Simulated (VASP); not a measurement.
# Ta (Fm-3m) in VASP: relaxation of volume and atoms at fixed shape with r2SCAN

Aim: the relaxation of volume and atoms at fixed shape of Ta with r2SCAN.

Everything below comes from runs of VASP 6.6.1. Logs are shortened: lines on timing, memory, paths and dates and some standing lists are left out, and cuts for length are marked.

**1. The cell of the first run**

It takes space group Fm-3m (No. 225, cubic). Conventional cell: a = 4.160 Å, b = 4.160 Å, c = 4.160 Å, α = 90.00°, β = 90.00°, γ = 90.00°. Ta (site symmetry m-3m) has 12 Ta at 2.94 Å within 3.9 Å.

This isn't the form of Ta at room conditions, which is bcc.

**2. Relaxation of volume and atoms at fixed shape, r2SCAN**

Input file POSCAR:

```
Ta
1.0
    4.1600000000      0.0000000000      0.0000000000
    0.0000000000      4.1600000000      0.0000000000
    0.0000000000      0.0000000000      4.1600000000
Ta
4
Direct
    0.0000000000      0.0000000000      0.0000000000
    0.0000000000      0.5000000000      0.5000000000
    0.5000000000      0.0000000000      0.5000000000
    0.5000000000      0.5000000000      0.0000000000
```

Input file INCAR.step1:

```
PREC = Accurate
ENCUT = 600
ISMEAR = -1
SIGMA = 0.1
LREAL = False
LASPH = True
NELM = 100
GGA = PE
ALGO = Normal
EDIFF = 1E-4
LWAVE = True
LCHARG = False
```

Input file INCAR.step2:

```
PREC = Accurate
ENCUT = 600
EDIFF = 1E-7
ISMEAR = -1
SIGMA = 0.1
LREAL = False
LASPH = True
NELM = 100
ALGO = Normal
ISIF = 8
LWAVE = False
LCHARG = False
METAGGA = R2SCAN
LMIXTAU = True
IBRION = 2
NSW = 60
EDIFFG = -0.03
ISTART = 1
```

Input file KPOINTS:

```
regular mesh
0
Gamma
  6 6 6
```

Potentials or basis: VASP PAW PBE potentials, release 64 (Ta_pv).

Launch:

```console
cat potpaw_PBE.64/Ta_pv/POTCAR > POTCAR
cp INCAR.step1 INCAR
mpirun -np 1 vasp_std > vasp.out
cp INCAR.step2 INCAR
mpirun -np 1 vasp_std > vasp.out
```

OUTCAR:

```text
PREC = Accurate
   ENCUT = 600
   EDIFF = 1E-7
   ISMEAR = -1
   LREAL = False
   LASPH = True
   NELM = 100
   ISIF = 8
   METAGGA = R2SCAN
   IBRION = 2
   NSW = 60
   EDIFFG = -0.03
   ISTART = 1

 ion  position               nearest neighbor table
   1  0.000  0.000  0.000-   2 2.94   3 2.94   4 2.94   2 2.94   3 2.94   2 2.94   4 2.94   2 2.94
                             3 2.94   4 2.94   3 2.94   4 2.94
   2  0.000  0.500  0.500-   1 2.94   3 2.94   4 2.94   1 2.94   4 2.94   1 2.94   3 2.94   1 2.94
                             3 2.94   4 2.94   4 2.94   3 2.94
   3  0.500  0.000  0.500-   1 2.94   2 2.94   4 2.94   1 2.94   4 2.94   2 2.94   4 2.94   4 2.94
                             1 2.94   2 2.94   1 2.94   2 2.94
   4  0.500  0.500  0.000-   1 2.94   2 2.94   3 2.94   2 2.94   3 2.94   1 2.94   3 2.94   3 2.94
                             1 2.94   2 2.94   2 2.94   1 2.94

  LATTYP: Found a simple cubic cell.
 ALAT       =     4.1600000000

  Lattice vectors:

 A1 = (   4.1600000000,   0.0000000000,   0.0000000000)
 A2 = (   0.0000000000,   4.1600000000,   0.0000000000)
 A3 = (   0.0000000000,   0.0000000000,   4.1600000000)

Analysis of symmetry for initial positions (statically):
=====================================================================
 Subroutine PRICEL returns following result:

  LATTYP: Found a face centered cubic cell.
 ALAT       =     4.1600000000

  Lattice vectors:

 A1 = (   2.0800000000,  -2.0800000000,   0.0000000000)
 A2 = (   2.0800000000,   0.0000000000,   2.0800000000)
 A3 = (   0.0000000000,  -2.0800000000,   2.0800000000)

   4 primitive cells build up your supercell.

 Routine SETGRP: Setting up the symmetry group for a
 simple cubic supercell.

 Subroutine GETGRP returns: Found 48 space group operations
 (whereof 48 operations were pure point group operations)
 out of a pool of 48 trial point group operations.

The static configuration has the point symmetry O_h .

Analysis of symmetry for dynamics (positions and initial velocities):
=====================================================================
 Subroutine PRICEL returns following result:

  LATTYP: Found a face centered cubic cell.
 ALAT       =     4.1600000000

  Lattice vectors:

 A1 = (   2.0800000000,  -2.0800000000,   0.0000000000)
 A2 = (   2.0800000000,   0.0000000000,   2.0800000000)
 A3 = (   0.0000000000,  -2.0800000000,   2.0800000000)

   4 primitive cells build up your supercell.

 Routine SETGRP: Setting up the symmetry group for a
[... 87 lines left out ...]
   NGX,Y,Z   is equivalent  to a cutoff of  14.39, 14.39, 14.39 a.u.
   NGXF,Y,Z  is equivalent  to a cutoff of  28.77, 28.77, 28.77 a.u.
 SYSTEM =  unknown system
   PREC   = accura    normal or accurate (medium, high low for compatibility)
   ISTART =      1    job   : 0-new  1-cont  2-samecut
   ICHARG =      0    charge: 1-file 2-atom 10-const
   ISPIN  =      1    spin polarized calculation?
   LNONCOLLINEAR =      F non collinear calculations
   LSORBIT =      F    spin-orbit coupling
   LASPH  =      T    aspherical Exc in radial PAW
   ENCUT  =  600.0 eV  44.10 Ry    6.64 a.u.   8.31  8.31  8.31*2*pi/ulx,y,z
   NELM   =    100;   NELMIN=  2; NELMDL=  0     # of ELM steps
   EDIFF  = 0.1E-06   stopping-criterion for ELM
   LREAL  =      F    real-space projection
   EDIFFG = -.3E-01   stopping-criterion for IOM
   NSW    =     60    number of steps for IOM
   IBRION =      2    ionic relax: 0-MD 1-quasi-New 2-CG
   NFREE  =      1    steps in history (QN), initial steepest desc. (CG)
   ISIF   =      8    stress and relaxation
   ISYM   =      2    0-nonsym 1-usesym 2-fastsym
   POTIM  = 0.5000    time-step for ionic-motion
   TEBEG  =    0.0;   TEEND  =   0.0 temperature during run
   PSTRESS=    0.0 pullay stress
   NELECT =      44.0000    total number of electrons
   NUPDOWN=      -1.0000    fix difference up-down
   EMIN   =  10.00;   EMAX   =-10.00  energy-range for DOS
   EFERMI =   0.00;   METHOD = LEGACY
   ISMEAR =    -1;   SIGMA  =   0.10  broadening in eV -4-tet -1-fermi 0-gaus
   EFERMI_NEDOS =   21; number of points for ismear=-14 and -15
   IALGO  =     38    algorithm
   IMIX   =      4    mixing-type and parameters
     AMIX     =   0.40;   BMIX     =  1.00
     AMIX_MAG =   1.60;   BMIX_MAG =  1.00
  volume/ion in A,a.u.               =      18.00       121.46
  Fermi-wavevector in a.u.,A,eV,Ry     =   1.389310  2.625415 26.261712  1.930181
  Thomas-Fermi vector in A             =   2.513353
   LORBIT       =      0    0 simple, 1 ext, 2 COOP (PROOUT), +10 PAW based schemes
   METAGGA = R2SCAN    functional components
   LHFCALC =     F    Hartree Fock is set to
   AEXX    =    0.0000 exact exchange contribution
   IVDW    =     0    specifies the selected vdW correction
   LEPSILON=     F    determine dielectric tensor
   LRPA    =     F    only Hartree local field effects (RPA)
 conjugate gradient relaxation of ions
 non-spin polarized calculation
  energy-cutoff  :      600.00
  volume of cell :       71.99
 maximum number of plane-waves:      2469
 NGX is ok and might be reduce to    36
   NGX = 17   NGY = 17   NGZ = 17

--------------------------------------- Ionic step        1  -------------------------------------------

 number of electron      44.0000005 magnetization

 Free energy of the ion-electron system (eV)
  ---------------------------------------------------
  ext. energy  EPLUGINS =         0.00000000
  ---------------------------------------------------
  free energy    TOTEN  =      -193.35482699 eV

  energy without entropy =     -193.21224611  energy(sigma->0) =     -193.28353655

------------------------ aborting loop because EDIFF is reached ----------------------------------------

  FORCE on cell =-STRESS in cart. coord.  units (eV):
  Direction    XX          YY          ZZ          XY          YZ          ZX
  --------------------------------------------------------------------------------------
  -------------------------------------------------------------------------------------
  Total        3.5969604      3.5969604      3.5969604     -0.0000000     -0.0000000     -0.0000000
  in kB       80.0509042     80.0509042     80.0509042     -0.0000000     -0.0000000     -0.0000000
  external PRESSURE =      80.0509042 kB  Pullay stress =       0.0000000 kB
[... 101 lines left out ...]
--------------------------------------- Ionic step        4  -------------------------------------------

 number of electron      44.0000008 magnetization

 Free energy of the ion-electron system (eV)
  ---------------------------------------------------
  ext. energy  EPLUGINS =         0.00000000
  ---------------------------------------------------
  free energy    TOTEN  =      -193.42192947 eV

  energy without entropy =     -193.27105629  energy(sigma->0) =     -193.34649288

 E-fermi :   5.4429     XC(G=0): -13.5540

 val. band max:        5.3921655020   @ k =   0.3333   0.3333   0.3333
 cond. band min:       5.5296741281   @ k =   0.3333   0.1667   0.0000
 fundamental gap:      0.1375086262
 Fermi energy:         5.4428536829

 k-point     1 :       0.0000    0.0000    0.0000
  band No.  band energies     occupation
      1     -30.3814      2.00000
      2     -30.3814      2.00000
      3     -30.3814      2.00000
      4     -29.7530      2.00000
      5     -29.7530      2.00000
      6     -29.7530      2.00000
[... 600 lines left out ...]
  FREE ENERGIE OF THE ION-ELECTRON SYSTEM (eV)
  ---------------------------------------------------
  free  energy   TOTEN  =      -193.4219294686 eV

  energy  without entropy=     -193.2710562869  energy(sigma->0) =     -193.34649288

 reached required accuracy - stopping structural energy minimisation
```

OUTCAR.step1:

```text
PREC = Accurate
   ENCUT = 600
   ISMEAR = -1
   LREAL = False
   LASPH = True
   NELM = 100
[... 818 lines left out ...]
      0.00000      2.08000      2.08000         0.000000      0.000000     -0.000000
      2.08000      0.00000      2.08000         0.000000     -0.000000     -0.000000
      2.08000      2.08000      0.00000        -0.000000     -0.000000      0.000000
 -----------------------------------------------------------------------------------
    total drift:                                0.000000      0.000000      0.000000

  FREE ENERGIE OF THE ION-ELECTRON SYSTEM (eV)
  ---------------------------------------------------
  free  energy   TOTEN  =       -46.2654362438 eV

  energy  without entropy=      -46.1092456461  energy(sigma->0) =      -46.18734094
```

OSZICAR.step1:

```text
N       E                     dE             d eps       ncg     rms          rms(c)
DAV:   1     0.441846189151E+03    0.44185E+03   -0.27205E+04  1040   0.196E+03
DAV:   2    -0.296312510618E+02   -0.47148E+03   -0.46658E+03  1158   0.529E+02
DAV:   3    -0.475624329959E+02   -0.17931E+02   -0.16802E+02  1326   0.842E+01
DAV:   4    -0.481369414361E+02   -0.57451E+00   -0.55098E+00  1264   0.114E+01
DAV:   5    -0.481511147834E+02   -0.14173E-01   -0.14093E-01  1346   0.154E+00    0.263E+01
DAV:   6    -0.467293665057E+02    0.14217E+01   -0.16190E+00  1154   0.107E+01    0.130E+01
DAV:   7    -0.462705452769E+02    0.45882E+00   -0.15307E+00  1192   0.972E+00    0.692E-01
DAV:   8    -0.462655706495E+02    0.49746E-02   -0.33429E-02  1224   0.147E+00    0.243E-01
DAV:   9    -0.462654491910E+02    0.12146E-03   -0.12790E-03  1268   0.254E-01    0.734E-02
DAV:  10    -0.462654362438E+02    0.12947E-04   -0.30886E-04   664   0.104E-01
   1 F= -.46265436E+02 E0= -.46187341E+02  d E =-.156191E+00
```

It took 9.5 min on 1 thread of Intel Xeon Platinum 8559C (Emerald Rapids), shared host; peak memory 0.24 GiB.

What came out:

- Free energy: -193.4219 eV
- Relaxed volume: 18.69 Å³/atom
- Relaxed cell: a = 4.212 Å, b = 4.212 Å, c = 4.212 Å, α = 90.00°, β = 90.00°, γ = 90.00°
- Space group after relaxing (to 0.1 Å): Fm-3m (No. 225)
- Energy gained by relaxing: 16.8 meV/atom
- Ionic steps: 4
- Pressure after relaxing: 0.0 GPa
- Band gap on the k mesh: zero (bands 22 and 23 overlap by 1.79 eV)

Step by step:
```tsv
step	energy change (eV)	largest force (eV/Å)	pressure (GPa)	volume (Å³)
1	0.0000	0.0000	8.01	71.99
2	0.2872	0.0000	-15.11	81.77
3	-0.0670	0.0000	-0.28	74.85
4	-0.0671	0.0000	0.04	74.75
```

Final structure:
```
CELL_PARAMETERS angstrom
4.21246 0.00000 0.00000
0.00000 4.21246 0.00000
0.00000 0.00000 4.21246
ATOMIC_POSITIONS crystal
Ta 0.00000 0.00000 0.00000
Ta 0.00000 0.50000 0.50000
Ta 0.50000 0.00000 0.50000
Ta 0.50000 0.50000 0.00000
```

Levels at points of the mesh, in eV from the Fermi level:
```tsv
k point	band 19	band 20	band 21	band 22	band 23	band 24	band 25	band 26
(0.00, 0.00, 0.00)	-3.55	0.50	0.50	0.50	2.87	2.87	2.87	3.78
(0.50, 0.00, 0.00)	-1.29	-1.29	-1.29	-1.29	0.85	0.85	2.23	2.23
(0.50, 0.50, 0.00)	-1.30	-1.30	-0.94	-0.94	-0.94	-0.94	1.99	1.99
(0.50, 0.50, 0.50)	0.33	0.33	0.33	0.33	0.33	0.33	0.50	0.50
```

Caveat: the highest band is partly filled, so the run has too few bands; the PAW data sets were made with another functional, which shifts forces and pressure a little; spin-orbit coupling is left out, which moves the levels of the heavy elements.

The gap in the log of VASP goes by the Fermi energy; the results here count the filled bands.